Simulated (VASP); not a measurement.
Input:

```
CELL_PARAMETERS angstrom
      4.48695     2.49044     2.49044
      2.49044     4.48695     2.49044
      2.49044     2.49044     4.48695
ATOMIC_POSITIONS crystal
  Fe 0.00000 0.00000 0.00000
  Fe 0.50000 0.50000 0.50000
  O  0.25000 0.25000 0.25000
  O  0.75000 0.75000 0.75000
```
Starting moments (μB, in the order of the record's atoms Fe Fe O O): 3.3 -3.3 0.0 0.0.

Calculation: optB86b-vdW, VASP's PBE PAW potentials (set 64) (plane waves; VASP). Settings: 520 eV cut-off, 14×14×14 Γ-centred mesh, tetrahedra with Blöchl corrections, potentials Fe O.

The cores are frozen, which limits the accuracy of field gradients.

Give the principal components of the electric field gradient (V/Å²) and the asymmetry η at each nucleus.

| atom | Vxx | Vyy | Vzz | η |
|---|---|---|---|---|
| Fe1 | 4.1 | 4.1 | -8.1 | 0.00 |
| Fe2 | 4.1 | 4.1 | -8.1 | 0.00 |
| O3 | -16.4 | -16.4 | 32.8 | 0.00 |
| O4 | -16.4 | -16.4 | 32.8 | 0.00 |

The compound is FeO in the rock salt, AFM-II order structure. It was relaxed first, which changed the volume by -7 %.
